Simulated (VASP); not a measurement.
Computed with PBE GGA, VASP's PBE PAW potentials (set 64) (plane waves; VASP 6.6.1).

A VASP calculation is set up with these files.

### INCAR
```
SYSTEM=Ga35GeN36
PREC=Normal; ENCUT=400; LREAL=Auto
LASPH=.TRUE.; ISYM=0; NELECT=292.0
EDIFF=1E-5; NELM=100; NELMIN=4
ALGO=Fast; LMAXMIX=4
ISMEAR=0; SIGMA=0.05
GGA=PE
IBRION=2; NSW=60; ISIF=2
EDIFFG=-0.03
LWAVE=.FALSE.; LCHARG=.FALSE.
```

POSCAR:
```
Ga35GeN36
1.0
  4.8683178927  -8.4321738171   0.0000000000
  4.8683178927   8.4321738171   0.0000000000
  0.0000000000   0.0000000000  10.5562839806
Ga N Ge
35 36 1
direct
  0.2222220000   0.1111110000   0.2500000000
  0.1111110000   0.2222220000   0.0000000000
  0.2222220000   0.1111110000   0.7500000000
  0.1075820000   0.2211740000   0.4992540000
  0.2161800000   0.4414330000   0.2457970000
  0.1111110000   0.5555560000   0.0000000000
  0.2260990000   0.4435850000   0.7485860000
  0.1102450000   0.5540330000   0.5045960000
  0.2222220000   0.7777780000   0.2500000000
  0.1111110000   0.8888890000   0.0000000000
  0.2222220000   0.7777780000   0.7500000000
  0.1111110000   0.8888890000   0.5000000000
  0.5555560000   0.1111110000   0.2500000000
  0.4444440000   0.2222220000   0.0000000000
  0.5555560000   0.1111110000   0.7500000000
  0.4461440000   0.2185300000   0.4976840000
  0.5575120000   0.4476160000   0.2539430000
  0.4444440000   0.5555560000   0.0000000000
  0.5498240000   0.4400290000   0.7534860000
  0.5602940000   0.7819460000   0.2489580000
  0.4444440000   0.8888890000   0.0000000000
  0.5493940000   0.7740510000   0.7528080000
  0.4446970000   0.8860930000   0.4977150000
  0.8888890000   0.1111110000   0.2500000000
  0.7777780000   0.2222220000   0.0000000000
  0.8888890000   0.1111110000   0.7500000000
  0.7777780000   0.2222220000   0.5000000000
  0.8888890000   0.4444440000   0.2500000000
  0.7777780000   0.5555560000   0.0000000000
  0.8888890000   0.4444440000   0.7500000000
  0.7758290000   0.5530480000   0.4974090000
  0.8888890000   0.7777780000   0.2500000000
  0.7777780000   0.8888890000   0.0000000000
  0.8888890000   0.7777780000   0.7500000000
  0.7772860000   0.8904000000   0.5000870000
  0.2222220000   0.1111110000   0.4385000000
  0.1111110000   0.2222220000   0.1885000000
  0.2222220000   0.1111110000   0.9385000000
  0.1111110000   0.2222220000   0.6885000000
  0.2230530000   0.4445900000   0.4340300000
  0.1111110000   0.5555560000   0.1885000000
  0.2222220000   0.4444440000   0.9385000000
  0.1111110000   0.5555560000   0.6885000000
  0.2222220000   0.7777780000   0.4385000000
  0.1111110000   0.8888890000   0.1885000000
  0.2222220000   0.7777780000   0.9385000000
  0.1111110000   0.8888890000   0.6885000000
  0.5555560000   0.1111110000   0.4385000000
  0.4444440000   0.2222220000   0.1885000000
  0.5555560000   0.1111110000   0.9385000000
  0.4444440000   0.2222220000   0.6885000000
  0.5519610000   0.4441200000   0.4357410000
  0.4444440000   0.5555560000   0.1885000000
  0.5555560000   0.4444440000   0.9385000000
  0.4470490000   0.5578830000   0.6904340000
  0.5553230000   0.7724720000   0.4391340000
  0.4444440000   0.8888890000   0.1885000000
  0.5555560000   0.7777780000   0.9385000000
  0.4444440000   0.8888890000   0.6885000000
  0.8888890000   0.1111110000   0.4385000000
  0.7777780000   0.2222220000   0.1885000000
  0.8888890000   0.1111110000   0.9385000000
  0.7777780000   0.2222220000   0.6885000000
  0.8888890000   0.4444440000   0.4385000000
  0.7777780000   0.5555560000   0.1885000000
  0.8888890000   0.4444440000   0.9385000000
  0.7777780000   0.5555560000   0.6885000000
  0.8888890000   0.7777780000   0.4385000000
  0.7777780000   0.8888890000   0.1885000000
  0.8888890000   0.7777780000   0.9385000000
  0.7777780000   0.8888890000   0.6885000000
  0.4397140000   0.5552520000   0.4992920000
```

KPOINTS:
```
kpoints
0
gamma
1 1 1
```

POTCAR, in this order: Ga N Ge (PBE.64 set). Program: vasp_gam.

Output

### OSZICAR
```
...
RMM:   2    -0.417651211534E+03   -0.15158E-03   -0.19417E-03   366   0.878E-02    0.238E-02
RMM:   3    -0.417651239173E+03   -0.27639E-04   -0.39019E-04   397   0.334E-02    0.186E-02
RMM:   4    -0.417651232709E+03    0.64643E-05   -0.56464E-05   278   0.143E-02
  24 F= -.41765123E+03 E0= -.41765123E+03  d E =-.353367E-03
       N       E                     dE             d eps       ncg     rms          rms(c)
DAV:   1    -0.417651221221E+03    0.17952E-04   -0.53199E-02   366   0.545E-01    0.385E-02
RMM:   2    -0.417651286918E+03   -0.65697E-04   -0.86922E-04   367   0.587E-02    0.161E-02
RMM:   3    -0.417651300498E+03   -0.13580E-04   -0.18130E-04   345   0.227E-02    0.130E-02
RMM:   4    -0.417651297860E+03    0.26387E-05   -0.28394E-05   238   0.999E-03
  25 F= -.41765130E+03 E0= -.41765130E+03  d E =-.418518E-03
       N       E                     dE             d eps       ncg     rms          rms(c)
DAV:   1    -0.417651478097E+03   -0.17760E-03   -0.12636E-01   366   0.813E-01    0.558E-02
RMM:   2    -0.417651627174E+03   -0.14908E-03   -0.19573E-03   367   0.843E-02    0.234E-02
RMM:   3    -0.417651656141E+03   -0.28967E-04   -0.39837E-04   390   0.322E-02    0.189E-02
RMM:   4    -0.417651649758E+03    0.63832E-05   -0.61096E-05   275   0.141E-02
  26 F= -.41765165E+03 E0= -.41765165E+03  d E =-.351898E-03
       N       E                     dE             d eps       ncg     rms          rms(c)
DAV:   1    -0.417651615831E+03    0.40310E-04   -0.77734E-02   366   0.637E-01    0.446E-02
RMM:   2    -0.417651707568E+03   -0.91737E-04   -0.12199E-03   367   0.666E-02    0.185E-02
RMM:   3    -0.417651727015E+03   -0.19447E-04   -0.25746E-04   357   0.257E-02    0.153E-02
RMM:   4    -0.417651723332E+03    0.36830E-05   -0.40566E-05   252   0.113E-02
  27 F= -.41765172E+03 E0= -.41765172E+03  d E =-.425473E-03
       N       E                     dE             d eps       ncg     rms          rms(c)
DAV:   1    -0.417651814158E+03   -0.87143E-04   -0.16845E-01   366   0.926E-01    0.657E-02
RMM:   2    -0.417652017038E+03   -0.20288E-03   -0.25937E-03   366   0.961E-02    0.269E-02
RMM:   3    -0.417652054555E+03   -0.37517E-04   -0.52753E-04   393   0.364E-02    0.210E-02
RMM:   4    -0.417652046478E+03    0.80769E-05   -0.77931E-05   294   0.158E-02
  28 F= -.41765205E+03 E0= -.41765205E+03  d E =-.323146E-03
       N       E                     dE             d eps       ncg     rms          rms(c)
DAV:   1    -0.417652034303E+03    0.20253E-04   -0.33352E-02   380   0.412E-01    0.307E-02
RMM:   2    -0.417652074772E+03   -0.40469E-04   -0.53135E-04   367   0.434E-02    0.122E-02
RMM:   3    -0.417652083677E+03   -0.89052E-05   -0.11481E-04   299   0.168E-02    0.988E-03
RMM:   4    -0.417652082280E+03    0.13965E-05   -0.17651E-05   228   0.742E-03
  29 F= -.41765208E+03 E0= -.41765208E+03  d E =-.358948E-03
       N       E                     dE             d eps       ncg     rms          rms(c)
DAV:   1    -0.417652218523E+03   -0.13485E-03   -0.12642E-01   366   0.800E-01    0.585E-02
RMM:   2    -0.417652375477E+03   -0.15695E-03   -0.19543E-03   366   0.843E-02    0.243E-02
RMM:   3    -0.417652400073E+03   -0.24596E-04   -0.36767E-04   380   0.314E-02    0.178E-02
RMM:   4    -0.417652394122E+03    0.59519E-05   -0.55683E-05   270   0.138E-02
  30 F= -.41765239E+03 E0= -.41765239E+03  d E =-.311841E-03
       N       E                     dE             d eps       ncg     rms          rms(c)
DAV:   1    -0.417652383661E+03    0.16412E-04   -0.49224E-02   366   0.499E-01    0.375E-02
RMM:   2    -0.417652445717E+03   -0.62055E-04   -0.77780E-04   366   0.532E-02    0.154E-02
RMM:   3    -0.417652456964E+03   -0.11247E-04   -0.15529E-04   324   0.202E-02    0.118E-02
RMM:   4    -0.417652454576E+03    0.23871E-05   -0.22431E-05   237   0.890E-03
  31 F= -.41765245E+03 E0= -.41765245E+03  d E =-.372296E-03
       N       E                     dE             d eps       ncg     rms          rms(c)
DAV:   1    -0.417652551298E+03   -0.94335E-04   -0.13888E-01   366   0.826E-01    0.594E-02
RMM:   2    -0.417652715434E+03   -0.16414E-03   -0.21170E-03   366   0.861E-02    0.250E-02
RMM:   3    -0.417652743103E+03   -0.27669E-04   -0.40807E-04   383   0.324E-02    0.193E-02
RMM:   4    -0.417652735681E+03    0.74229E-05   -0.65344E-05   288   0.148E-02
  32 F= -.41765274E+03 E0= -.41765274E+03  d E =-.281104E-03
       N       E                     dE             d eps       ncg     rms          rms(c)
DAV:   1    -0.417652732935E+03    0.10169E-04   -0.29162E-02   380   0.379E-01    0.287E-02
RMM:   2    -0.417652767476E+03   -0.34541E-04   -0.46408E-04   366   0.405E-02    0.118E-02
RMM:   3    -0.417652774632E+03   -0.71568E-05   -0.95403E-05   293   0.156E-02    0.955E-03
RMM:   4    -0.417652773110E+03    0.15227E-05   -0.15168E-05   229   0.709E-03
  33 F= -.41765277E+03 E0= -.41765277E+03  d E =-.318533E-03
       N       E                     dE             d eps       ncg     rms          rms(c)
DAV:   1    -0.417652922856E+03   -0.14822E-03   -0.84016E-02   366   0.649E-01    0.455E-02
RMM:   2    -0.417653019285E+03   -0.96429E-04   -0.12819E-03   366   0.666E-02    0.192E-02
RMM:   3    -0.417653038126E+03   -0.18841E-04   -0.26488E-04   353   0.255E-02    0.158E-02
RMM:   4    -0.417653033502E+03    0.46244E-05   -0.41743E-05   257   0.114E-02
  34 F= -.41765303E+03 E0= -.41765303E+03  d E =-.260392E-03
       N       E                     dE             d eps       ncg     rms          rms(c)
DAV:   1    -0.417652758178E+03    0.27995E-03   -0.30883E-01   366   0.124E+00    0.864E-02
RMM:   2    -0.417653113127E+03   -0.35495E-03   -0.46856E-03   366   0.128E-01    0.370E-02
RMM:   3    -0.417653180328E+03   -0.67201E-04   -0.96049E-04   409   0.486E-02    0.300E-02
RMM:   4    -0.417653162918E+03    0.17410E-04   -0.15154E-04   338   0.220E-02    0.120E-02
RMM:   5    -0.417653161025E+03    0.18931E-05   -0.26916E-05   241   0.101E-02
  35 F= -.41765316E+03 E0= -.41765316E+03  d E =-.387915E-03
       N       E                     dE             d eps       ncg     rms          rms(c)
DAV:   1    -0.417653250045E+03   -0.87127E-04   -0.64829E-02   366   0.565E-01    0.388E-02
RMM:   2    -0.417653330209E+03   -0.80164E-04   -0.10068E-03   367   0.581E-02    0.171E-02
RMM:   3    -0.417653344544E+03   -0.14335E-04   -0.20062E-04   323   0.221E-02    0.140E-02
RMM:   4    -0.417653340968E+03    0.35765E-05   -0.36316E-05   250   0.105E-02
  36 F= -.41765334E+03 E0= -.41765334E+03  d E =-.179943E-03
       N       E                     dE             d eps       ncg     rms          rms(c)
DAV:   1    -0.417652829902E+03    0.51464E-03   -0.58156E-01   366   0.168E+00    0.115E-01
RMM:   2    -0.417653501917E+03   -0.67202E-03   -0.86479E-03   367   0.169E-01    0.490E-02
RMM:   3    -0.417653627411E+03   -0.12549E-03   -0.17516E-03   404   0.643E-02    0.394E-02
RMM:   4    -0.417653596412E+03    0.30999E-04   -0.27399E-04   357   0.291E-02    0.150E-02
RMM:   5    -0.417653594483E+03    0.19289E-05   -0.51138E-05   272   0.131E-02
  37 F= -.41765359E+03 E0= -.41765359E+03  d E =-.433458E-03
       N       E                     dE             d eps       ncg     rms          rms(c)
DAV:   1    -0.417653868960E+03   -0.27255E-03   -0.66461E-02   380   0.588E-01    0.431E-02
RMM:   2    -0.417653957513E+03   -0.88553E-04   -0.10933E-03   366   0.641E-02    0.189E-02
RMM:   3    -0.417653972156E+03   -0.14643E-04   -0.21542E-04   343   0.241E-02    0.142E-02
RMM:   4    -0.417653968676E+03    0.34795E-05   -0.37113E-05   249   0.110E-02
  38 F= -.41765397E+03 E0= -.41765397E+03  d E =-.374193E-03
```

OUTCAR:
```
------------------------ aborting loop because EDIFF is reached ----------------------------------------
  FORCE on cell =-STRESS in cart. coord.  units (eV):
  Direction    XX          YY          ZZ          XY          YZ          ZX
  --------------------------------------------------------------------------------------
  Total       39.3846759     39.2601195     30.3618991     -0.2101057     -0.1988811      0.0730338
  in kB       72.8078686     72.5776095     56.1280527     -0.3884085     -0.3676585      0.1350129
  external PRESSURE =      67.1711770 kB  Pullay stress =       0.0000000 kB
  volume of cell :      866.68
      direct lattice vectors                 reciprocal lattice vectors
     4.868317893 -8.432173817  0.000000000     0.102704879 -0.059296690  0.000000000
     4.868317893  8.432173817  0.000000000     0.102704879  0.059296690  0.000000000
     0.000000000  0.000000000 10.556283981     0.000000000  0.000000000  0.094730305
  FREE ENERGIE OF THE ION-ELECTRON SYSTEM (eV)
  ---------------------------------------------------
  free  energy   TOTEN  =      -417.6539686761 eV

  energy  without entropy=     -417.6539686761  energy(sigma->0) =     -417.65396868

 reached required accuracy - stopping structural energy minimisation
```
(Selected blocks of OUTCAR.)

File CONTCAR:
```
Ga35GeN36
   1.00000000000000
     4.8683178927000004   -8.4321738171000007    0.0000000000000000
     4.8683178927000004    8.4321738171000007    0.0000000000000000
     0.0000000000000000    0.0000000000000000   10.5562839805999999
  Ga              N               Ge
    35    36     1
Direct
     0.2221412350098843    0.1110722035955719    0.2500521382798028
     0.1101445132646847    0.2204130816959756    0.9997706174046690
     0.2220282936415680    0.1106329215511297    0.7490991030104580
     0.1079083932061709    0.2202409577191632    0.4999681517426127
     0.2180485565088802    0.4422651070159290    0.2479961726730691
     0.1101716483258958    0.5556995133979737    0.9997710228222044
     0.2209353116228531    0.4433950526899378    0.7534857221812178
     0.1081464818669376    0.5541367716269912    0.4997694975100898
     0.2221775448019779    0.7776821858148779    0.2500628029006737
     0.1110055761540430    0.8884934212575226    0.9995287429327047
     0.2221849660351415    0.7773836964068149    0.7490666180632181
     0.1110951626378795    0.8888009178834950    0.4995366391284792
     0.5551667513147713    0.1108704244225429    0.2506842395025574
     0.4440182880609113    0.2206550816640668    0.0001808253717503
     0.5557249408498572    0.1109705871505283    0.7495636321645484
     0.4454344153049516    0.2209985829258601    0.4999206011153054
     0.5567893516485868    0.4429189401629672    0.2486178338261977
     0.4442444729322880    0.5553008344414831    0.0001755922515988
     0.5561390551972863    0.4432389095180470    0.7537993947286402
     0.5569057556863253    0.7806592541782694    0.2484002514248961
     0.4440293797700778    0.8895234457777047    0.9998350692035571
     0.5560265223441606    0.7785808262967351    0.7534060690483005
     0.4457161973036723    0.8914708328410491    0.4999110427307738
     0.8888765106361834    0.1106714513034692    0.2506606407614332
     0.7778622133215206    0.2222165879381835    0.0004835997511444
     0.8885237658497990    0.1109381542976766    0.7494828882671606
     0.7777173846649910    0.2221285426316706    0.4983955195597096
     0.8889340258327983    0.4448289641864384    0.2506984097196862
     0.7786272636455713    0.5556699328500528    0.9999648662656351
     0.8887224320937221    0.4441052055417192    0.7493940590235947
     0.7787597988190222    0.5544275667335880    0.4998511652485671
     0.8887313893906796    0.7776750321760749    0.2498518123990034
     0.7786888033635581    0.8893801939817834    0.9997852738459453
     0.8887059467880890    0.7773490774415384    0.7491090368997243
     0.7790735293439153    0.8911947138472370    0.4999361975292010
     0.2221954602036766    0.1112506909825933    0.4384710282413783
     0.1099281282803656    0.2197910111515123    0.1866204851445952
     0.2221279722196171    0.1104451517339075    0.9373941780969484
     0.1109841109127675    0.2220549313284179    0.6886929988266686
     0.1956212899092294    0.4308199988219561    0.4311189480724140
     0.1099878685228991    0.5566633063943226    0.1866047351956061
     0.2199747607659831    0.4429999758840187    0.9419353824387715
     0.1111773345794507    0.5550595510314321    0.6885185108893774
     0.2223719881206189    0.7775760520158939    0.4384452133389414
     0.1110328853216665    0.8887167802222004    0.1879437070603645
     0.2221000649282830    0.7776376888593269    0.9373150548658356
     0.1109874783070217    0.8884495729823542    0.6876642323366785
     0.5554514973503997    0.1112374882617649    0.4381987833516919
     0.4433754639917710    0.2204826015597439    0.1872337499013967
     0.5562401311684737    0.1112150982415605    0.9378607056767702
     0.4444871414225955    0.2220489331821242    0.6887213481763438
     0.5663679583337518    0.4335996775370708    0.4327562324763793
     0.4438141300588646    0.5552366427115716    0.1900096154949326
     0.5562582395289674    0.4430148646541920    0.9422212637168221
     0.4446169150313576    0.5550490347164186    0.7117609327780584
     0.5673328241444433    0.8008981390175111    0.4322142432638312
     0.4433478849910095    0.8895827698483535    0.1869396338711511
     0.5562878276876627    0.7793901437558819    0.9418867012098521
     0.4446108587857793    0.8886026519183415    0.6886718033368165
     0.8882753140242289    0.1106596410889338    0.4380914281431625
     0.7777374386941426    0.2222188879642527    0.1887222488402849
     0.8883902818291979    0.1110530945559317    0.9376724230601846
     0.7776817648983957    0.2220488220881993    0.6870940388055342
     0.8882243527123184    0.4443032533202568    0.4382025600492499
     0.7791387952169609    0.5563729827489848    0.1870909328611826
     0.8884456196629432    0.4438838035678646    0.9376329903000350
     0.7773680420039266    0.5550548460905381    0.6885053395998475
     0.8887139560712312    0.7776759949228663    0.4382664390339414
     0.7792925128591994    0.8894131127951380    0.1868116725365790
     0.8889448350702912    0.7776374567013181    0.9373966168020054
     0.7774501127029091    0.8885586622440126    0.6886841932024829
     0.4428808824489294    0.5551187121351637    0.4973683797156910
```

File OUTCAR:
```
 val. band max:        5.3381412050   @ k =   0.0000   0.0000   0.0000

 cond. band min:       6.5389612838   @ k =   0.0000   0.0000   0.0000


 Fermi energy:         5.5838836245

 k-point     1 :       0.0000    0.0000    0.0000
  band No.  band energies     occupation
      1     -12.8686      2.00000
      2     -12.0040      2.00000
      3     -11.9824      2.00000
      4     -11.6162      2.00000
      5     -11.6135      2.00000
      6     -11.6124      2.00000
      7     -11.5818      2.00000
      8     -11.5774      2.00000
      9     -11.4479      2.00000
     10     -10.9458      2.00000
     11     -10.9432      2.00000
     12     -10.9419      2.00000
     13     -10.9392      2.00000
     14     -10.9275      2.00000
     15     -10.9254      2.00000
     16     -10.9109      2.00000
     17     -10.9080      2.00000
     18     -10.8812      2.00000
     19     -10.8725      2.00000
     20     -10.8115      2.00000
     21     -10.6819      2.00000
     22     -10.6137      2.00000
     23     -10.2213      2.00000
     24     -10.2205      2.00000
     25     -10.1948      2.00000
     26     -10.1574      2.00000
     27     -10.1533      2.00000
     28     -10.0906      2.00000
     29     -10.0875      2.00000
     30     -10.0712      2.00000
     31     -10.0571      2.00000
     32     -10.0566      2.00000
     33     -10.0551      2.00000
     34      -9.9343      2.00000
     35      -9.9125      2.00000
     36      -9.8383      2.00000
     37      -4.1035      2.00000
     38      -3.5523      2.00000
     39      -3.3556      2.00000
     40      -3.2988      2.00000
     41      -3.2974      2.00000
     42      -3.2077      2.00000
     43      -3.1238      2.00000
     44      -3.1224      2.00000
     45      -3.1135      2.00000
     46      -3.1103      2.00000
     47      -3.1098      2.00000
     48      -2.9187      2.00000
     49      -2.7761      2.00000
     50      -2.7730      2.00000
     51      -2.7657      2.00000
...
```

At this cut-off the stress carries a Pulay error, which pulls relaxed volumes low. The cell is charged, with a uniform compensating background; its total energy and pressure are uncorrected for this, so the pressure isn't a measure of real strain. The supercell is sampled at Γ alone, which is coarse: total energies, pressure and levels can be off, energies of defects by several tenths of an eV.

The cell is a supercell with a defect, built from GaN (wurtzite): Ge_Ga, charge -3. Ge on a Ga site is a donor, so this is an unusual, highly reduced state: four electrons more than in its +1 state fill two levels above the host's valence band. The upper one is probably the host's own conduction-band edge, filled for want of a free defect level, so this needn't be a charge state that Ge can bind. The printed "val. band max" is the upper of these levels, so its distance to the "cond. band min" isn't GaN's band gap. The run is not spin-polarised, so no state with unpaired spins was tried.
